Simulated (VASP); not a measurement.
Data:

```yaml
crystal:
  lattice:
    - [0.00000, 1.91844, 1.91844]
    - [1.91844, 0.00000, 1.91844]
    - [1.91844, 1.91844, 0.00000]
  atoms:
    - { symbol: Pd, position: [0.00000, 0.00000, 0.00000] }
```

These are LDA (Ceperley-Alder, Perdew-Zunger), VASP's LDA PAW potentials (set 64) (plane waves; VASP 6.6.1) values and carry that method's errors. Run with 480 eV cut-off, 20×20×20 Γ-centred mesh, first-order Methfessel-Paxton smearing of 0.10 eV, potentials Pd.

Stress in GPa, positive for a compressed cell; the cube axes lie along x, y and z, and the ions stay on their sites.

| strain | σxx | σyy | σzz |
|---|---|---|---|
| none | 0.55 | 0.55 | 0.55 |
| εzz = +0.5 % | -0.46 | -0.46 | -0.82 |
| εzz = -0.5 % | 1.60 | 1.60 | 1.95 |
| εzz = +1.0 % | -1.43 | -1.43 | -2.15 |
| εzz = -1.0 % | 2.70 | 2.70 | 3.40 |
| εzz = +1.5 % | -2.36 | -2.36 | -3.44 |
| εzz = -1.5 % | 3.84 | 3.84 | 4.89 |
| εzz = +2.0 % | -3.25 | -3.25 | -4.70 |
| εzz = -2.0 % | 5.02 | 5.02 | 6.43 |

Question: Fit C11 and C12 to these rows, and predict the stress for εzz = +3.0 %.

Answer: Least squares on Δσ_i = −C11 ε_i − C12 (ε_j + ε_k) over all components shown gives C11 = 278 GPa and C12 = 207 GPa, and so σxx, σyy, σzz = -5.65, -5.65, -7.79 GPa. The run gave -4.94, -4.94, -7.08 GPa; the difference holds the non-linear terms and numerical noise.

Left out are shears, moved atoms, failed runs and, from the fit, strains over 2.5 %.

The compound is Pd in the fcc structure.
